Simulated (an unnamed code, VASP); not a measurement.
# ZrPbSe3 in two plane-wave programs, part 2 of 2

Aim: how closely do two programs agree when they are given the same cell, functional and k mesh? The cell is generated by rule, not measured, and may not be a known phase. The cell is taken from a series of runs on this material, whose earlier steps may have relaxed, scaled, displaced or heated it; both programs get it as it stands.

VASP 6.6.1 and the unnamed code.

So far: The structure; the unnamed code: zone-centre phonons, LDA; VASP: zone-centre phonons, LDA.

## 3. VASP: zone-centre phonons, LDA (continued)

Level of this step: LDA; plane waves and PAW (Pb_d, Zr_sv, Se); invented cell (VASP).

Numbers of over 12 decimals in the logs are rounded to 6 here.

OUTCAR, selected parts (step 3):

```text
ion  position               nearest neighbor table
   1  0.000  0.000  0.000-
   2  0.500  0.500  0.500-   3 2.56   4 2.56   5 2.56   3 2.56   4 2.56   5 2.56
   3  0.500  0.500  0.000-   2 2.56   2 2.56
   4  0.500  0.000  0.500-   2 2.56   2 2.56
   5  0.000  0.500  0.500-   2 2.56   2 2.56

  LATTYP: Found a simple cubic cell.
 ALAT       =     5.1163184678

 Subroutine GETGRP returns: Found 48 space group operations
 (whereof 48 operations were pure point group operations)

The static configuration has the point symmetry O_h .

 Found     35 irreducible k-points:

   k-points           NKPTS =     35   k-points in BZ     NKDIM =     35   number of bands    NBANDS=     28

   dimension x,y,z NGX =    40 NGY =   40 NGZ =   40
   dimension x,y,z NGXF=    80 NGYF=   80 NGZF=   80

   ENCUT  =  500.0 eV  36.75 Ry    6.06 a.u.   9.33  9.33  9.33*2*pi/ulx,y,z

   NELECT =      44.0000    total number of electrons

 k-points in reciprocal lattice and weights: Automatic mesh
   0.00000000  0.00000000  0.00000000       0.002
   0.12500000  0.00000000  0.00000000       0.012
   0.25000000  0.00000000  0.00000000       0.012
   0.37500000  0.00000000  0.00000000       0.012
   0.50000000  0.00000000  0.00000000       0.006
   0.12500000  0.12500000  0.00000000       0.023
   0.25000000  0.12500000  0.00000000       0.047
   0.37500000  0.12500000  0.00000000       0.047
   0.50000000  0.12500000  0.00000000       0.023
[...]
0.50000000  0.50000000  0.37500000       0.012
   0.50000000  0.50000000  0.50000000       0.002

 average (electrostatic) potential at core
       1 -93.6740       2 -79.0484       3 -59.0205       4 -59.0205       5 -59.0205

  Total        0.1142096      0.1142096      0.1142096     -0.0000000     -0.0000000     -0.0000000
  in kB        1.3662820      1.3662820      1.3662820     -0.0000000     -0.0000000     -0.0000000
  external PRESSURE =       1.3662820 kB  Pullay stress =       0.0000000 kB

  energy-cutoff  :      500.00
  volume of cell :      133.93
      direct lattice vectors                 reciprocal lattice vectors
     5.116318468  0.000000000  0.000000000     0.195453040  0.000000000  0.000000000
[...]
POSITION                                       TOTAL-FORCE (eV/Angst)
 -----------------------------------------------------------------------------------
      0.00000      0.00000      0.00000         0.000000      0.000000      0.000000
      2.55816      2.55816      2.55816         0.000000      0.000000      0.000000
      2.55816      2.55816      0.00000         0.000000      0.000000      0.000000
      2.55816      0.00000      2.55816         0.000000      0.000000      0.000000
      0.00000      2.55816      2.55816         0.000000      0.000000      0.000000
 -----------------------------------------------------------------------------------
    total drift:                                0.000000      0.000000     -0.000000

 Eigenvectors and eigenvalues of the dynamical matrix
 ----------------------------------------------------

   1 f  =    7.692768 THz    48.335084 2PiTHz  256.603104 cm-1    31.814716 meV
             X         Y         Z           dx          dy          dz
      0.000000  0.000000  0.000000    -0.000000    0.000000    0.007934
      2.558159  2.558159  2.558159     0.000000    0.000000    0.485269
      2.558159  2.558159  0.000000     0.000000    0.000000   -0.845991
      2.558159  0.000000  2.558159     0.000000   -0.000000    0.156125
      0.000000  2.558159  2.558159    -0.000000   -0.000000    0.156125

   2 f  =    7.692768 THz    48.335084 2PiTHz  256.603104 cm-1    31.814716 meV
             X         Y         Z           dx          dy          dz
      0.000000  0.000000  0.000000     0.000502    0.007918    0.000000
      2.558159  2.558159  2.558159     0.030730    0.484295   -0.000000
      2.558159  2.558159  0.000000     0.009887    0.155811    0.000000
      2.558159  0.000000  2.558159     0.009887   -0.844293    0.000000
      0.000000  2.558159  2.558159    -0.053573    0.155811   -0.000000

   3 f  =    7.692768 THz    48.335084 2PiTHz  256.603104 cm-1    31.814716 meV
             X         Y         Z           dx          dy          dz
      0.000000  0.000000  0.000000     0.007918   -0.000502   -0.000000
      2.558159  2.558159  2.558159     0.484295   -0.030730   -0.000000
      2.558159  2.558159  0.000000     0.155811   -0.009887   -0.000000
      2.558159  0.000000  2.558159     0.155811    0.053573   -0.000000
      0.000000  2.558159  2.558159    -0.844293   -0.009887    0.000000

   4 f  =    0.029884 THz     0.187764 2PiTHz    0.996809 cm-1     0.123588 meV
             X         Y         Z           dx          dy          dz
      0.000000  0.000000  0.000000     0.013389    0.062557    0.617576
      2.558159  2.558159  2.558159     0.009119    0.042609    0.420643
      2.558159  2.558159  0.000000     0.008144    0.038053    0.385734
      2.558159  0.000000  2.558159     0.008144    0.039072    0.375668
      0.000000  2.558159  2.558159     0.008362    0.038053    0.375668

   5 f  =    0.029884 THz     0.187764 2PiTHz    0.996809 cm-1     0.123588 meV
             X         Y         Z           dx          dy          dz
      0.000000  0.000000  0.000000     0.410671    0.462315   -0.055733
      2.558159  2.558159  2.558159     0.279717    0.314892   -0.037961
      2.558159  2.558159  0.000000     0.249809    0.281224   -0.034810
      2.558159  0.000000  2.558159     0.249809    0.288759   -0.033902
      0.000000  2.558159  2.558159     0.256502    0.281224   -0.033902

   6 f  =    0.029884 THz     0.187764 2PiTHz    0.996809 cm-1     0.123588 meV
             X         Y         Z           dx          dy          dz
      0.000000  0.000000  0.000000    -0.465470    0.409687   -0.031408
      2.558159  2.558159  2.558159    -0.317041    0.279046   -0.021393
      2.558159  2.558159  0.000000    -0.283143    0.249210   -0.019617
      2.558159  0.000000  2.558159    -0.283143    0.255888   -0.019105
      0.000000  2.558159  2.558159    -0.290729    0.249210   -0.019105

   7 f/i=    1.658125 THz    10.418308 2PiTHz   55.309101 cm-1     6.857452 meV
             X         Y         Z           dx          dy          dz
      0.000000  0.000000  0.000000    -0.480998   -0.244433   -0.005976
      2.558159  2.558159  2.558159     0.651935    0.331300    0.008100
      2.558159  2.558159  0.000000    -0.133922   -0.068056    0.003976
      2.558159  0.000000  2.558159    -0.133922    0.162626   -0.001664
      0.000000  2.558159  2.558159     0.320016   -0.068056   -0.001664

   8 f/i=    1.658125 THz    10.418308 2PiTHz   55.309101 cm-1     6.857452 meV
             X         Y         Z           dx          dy          dz
      0.000000  0.000000  0.000000    -0.242312    0.478302   -0.060453
      2.558159  2.558159  2.558159     0.328425   -0.648281    0.081936
      2.558159  2.558159  0.000000    -0.067466    0.133172    0.040220
      2.558159  0.000000  2.558159    -0.067466   -0.318222   -0.016832
      0.000000  2.558159  2.558159     0.161214    0.133172   -0.016832

   9 f/i=    1.658125 THz    10.418308 2PiTHz   55.309101 cm-1     6.857452 meV
             X         Y         Z           dx          dy          dz
      0.000000  0.000000  0.000000     0.032683   -0.051206   -0.536146
      2.558159  2.558159  2.558159    -0.044298    0.069403    0.726681
      2.558159  2.558159  0.000000     0.009100   -0.014257    0.356707
      2.558159  0.000000  2.558159     0.009100    0.034068   -0.149277
      0.000000  2.558159  2.558159    -0.021745   -0.014257   -0.149277

  10 f/i=    2.515098 THz    15.802825 2PiTHz   83.894627 cm-1    10.401603 meV
             X         Y         Z           dx          dy          dz
      0.000000  0.000000  0.000000     0.000000   -0.000000    0.000000
      2.558159  2.558159  2.558159     0.000000    0.000000    0.000000
      2.558159  2.558159  0.000000    -0.196926    0.679132    0.000000
      2.558159  0.000000  2.558159     0.196926    0.000000    0.000660
      0.000000  2.558159  2.558159     0.000000   -0.679132   -0.000660

  11 f/i=    2.515098 THz    15.802825 2PiTHz   83.894627 cm-1    10.401603 meV
             X         Y         Z           dx          dy          dz
      0.000000  0.000000  0.000000     0.000000   -0.000000    0.000000
      2.558159  2.558159  2.558159     0.000000    0.000000   -0.000000
      2.558159  2.558159  0.000000     0.679010    0.196904   -0.000000
      2.558159  0.000000  2.558159    -0.679010    0.000000   -0.013192
      0.000000  2.558159  2.558159     0.000000   -0.196904    0.013192

  12 f/i=    2.515098 THz    15.802825 2PiTHz   83.894627 cm-1    10.401603 meV
             X         Y         Z           dx          dy          dz
      0.000000  0.000000  0.000000     0.000000   -0.000000   -0.000000
      2.558159  2.558159  2.558159    -0.000000    0.000000   -0.000000
      2.558159  2.558159  0.000000    -0.012854   -0.003041    0.000000
      2.558159  0.000000  2.558159     0.012854    0.000000   -0.706983
      0.000000  2.558159  2.558159    -0.000000    0.003041    0.706983

  13 f/i=    2.778910 THz    17.460409 2PiTHz   92.694472 cm-1    11.492645 meV
             X         Y         Z           dx          dy          dz
      0.000000  0.000000  0.000000     0.535418   -0.191388   -0.000094
      2.558159  2.558159  2.558159     0.212298   -0.075887   -0.000037
      2.558159  2.558159  0.000000    -0.524639    0.187535    0.000012
      2.558159  0.000000  2.558159    -0.524639    0.023893    0.000093
      0.000000  2.558159  2.558159    -0.066843    0.187535    0.000093

  14 f/i=    2.778910 THz    17.460409 2PiTHz   92.694472 cm-1    11.492645 meV
             X         Y         Z           dx          dy          dz
      0.000000  0.000000  0.000000    -0.001585   -0.004155   -0.568579
      2.558159  2.558159  2.558159    -0.000629   -0.001647   -0.225446
      2.558159  2.558159  0.000000     0.001554    0.004071    0.070982
      2.558159  0.000000  2.558159     0.001554    0.000519    0.557132
      0.000000  2.558159  2.558159     0.000198    0.004071    0.557132

  15 f/i=    2.778910 THz    17.460409 2PiTHz   92.694472 cm-1    11.492645 meV
             X         Y         Z           dx          dy          dz
      0.000000  0.000000  0.000000     0.191382    0.535402   -0.004446
      2.558159  2.558159  2.558159     0.075884    0.212291   -0.001763
      2.558159  2.558159  0.000000    -0.187529   -0.524623    0.000555
      2.558159  0.000000  2.558159    -0.187529   -0.066841    0.004356
      0.000000  2.558159  2.558159    -0.023892   -0.524623    0.004356

 ELASTIC MODULI CONTR FROM IONIC RELAXATION (kBar)
 Direction    XX          YY          ZZ          XY          YZ          ZX
 --------------------------------------------------------------------------------
 XX           0.0000      0.0000      0.0000      0.0000      0.0000      0.0000
 YY           0.0000      0.0000      0.0000      0.0000      0.0000      0.0000
 ZZ           0.0000      0.0000      0.0000      0.0000      0.0000      0.0000
 XY           0.0000      0.0000      0.0000      0.0000      0.0000      0.0000
 YZ           0.0000      0.0000      0.0000      0.0000      0.0000      0.0000
 ZX           0.0000      0.0000      0.0000      0.0000      0.0000      0.0000
 --------------------------------------------------------------------------------
```

## 4. Differences

Known differences besides the potentials themselves: the data sets hold 74 valence electrons in the unnamed code (on its PAW soft_1 files) and 44 in VASP; the cutoff is 420 eV in the unnamed code and 500 eV in VASP; VASP's log shows a relativistic correction to its local exchange, the unnamed code's none. Total energies have different zeros and are not compared.

Both answers:

| quantity | unnamed code | VASP | difference |
| --- | --- | --- | --- |
| optical mode 1 to 3 (imaginary, printed as negative) (cm⁻¹) | -93.6 | -92.7 | -0.9 |
| optical mode 4 to 6 (imaginary, printed as negative) (cm⁻¹) | -84.4 | -83.9 | -0.5 |
| optical mode 7 to 9 (imaginary, printed as negative) (cm⁻¹) | -57.3 | -55.3 | -2.0 |
| optical mode 10 to 12 (cm⁻¹) | 254.6 | 256.6 | -0.78 % |

Modes are paired by rising frequency, not by their patterns, so a pair may set unlike modes beside each other; they are those without the splitting of longitudinal modes.

## 5. Summary of results

```yaml
r_m_s_difference_of_the_optical_zone_centre_modes_each_program_s_sorted_by_frequency_zone_centre_phonons_lda: 1.5 cm⁻¹
difference_in_optical_mode_10_to_12_zone_centre_phonons_lda: -0.8 %
```

In words: The r.m.s. difference of the optical zone-centre modes, each program's sorted by frequency is 1.5 cm⁻¹ (zone-centre phonons, LDA). The data sets hold unlike numbers of valence electrons (74 in the unnamed code and 44 in VASP), so part of the differences may come from the potentials. Among the rows given in per cent, the largest difference of the zone-centre phonons, LDA pair is in optical mode 10 to 12, -0.8 %. Such differences can come from data sets, numerical settings and the points named under the comparisons, not from the functional's error against experiment.

Run times and hardware (DFPT phonons, LDA, ZrPbSe3, 5 atoms, k-mesh 8×8×8), on shared hosts:

| program | cutoff | hardware | wall time |
| --- | --- | --- | --- |
| VASP | 500 eV | 2 MPI ranks of Intel Xeon Platinum 8488C (Sapphire Rapids) | not given |
| unnamed code | 420 eV | 4 threads of Arm Neoverse V1 | 2 min |

[Lines on the potential files, build, host, timing and source positions are cut from VASP's logs without a mark.]

[Logs are printed without paths, hosts, clocks, repeated set-up lines and the standing remarks that a program may print on its own settings, such as how far it seeks lower states.]

[Hosts, paths, dates, database ids (printed as entryN), source tags and the programs' standing remarks are cut or masked in the printed files.]

[VASP runs that did not converge can be left out without a line of their own.]
